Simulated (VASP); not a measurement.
VASP runs on BeSe (zinc blende) share one base input (PBE GGA, plane waves, VASP's PBE PAW potentials (set 64)) and change the settings named in each case.

KPOINTS:
```
Automatic mesh
0
Gamma
8 8 8
0 0 0
```

**INCAR**
```
# general
SYSTEM  = BeSe
PREC    = Accurate
ENCUT   = 400
LREAL   = F
LASPH   = T

# electronic loop
EDIFF   = 1E-6
NELM    = 100
ALGO    = Normal
LMAXMIX = 4

# smearing
ISMEAR  = 0
SIGMA   = 0.05

# functional
GGA     = PE

# ions
ISIF    = 2

# output
LWAVE   = F
LCHARG  = F
```

**POSCAR**
```
BeSe
1
    0.0000000000     2.5700000000     2.5700000000
    2.5700000000     0.0000000000     2.5700000000
    2.5700000000     2.5700000000     0.0000000000
Be Se
1 1
Direct
  0.0000000000   0.0000000000   0.0000000000
  0.2500000000   0.2500000000   0.2500000000
```

POTCAR, in this order: Be Se (PBE.64 set). Program: vasp_std.

```tsv
change	E(σ→0) (eV/atom)	pressure (GPa)	plane waves
base run	-4.4267	1.89	636
PREC = Low	-4.4268	1.92	636
PREC = Normal	-4.4267	1.90	636
PREC = Single	-4.4267	1.90	636
ADDGRID = .TRUE.	-4.4267	1.89	636
LASPH = .FALSE.	-4.4258	1.91	636
LREAL = Auto	-4.4270	1.99	636
```

The compound is BeSe in the zinc blende structure. The cell was not relaxed at this level.
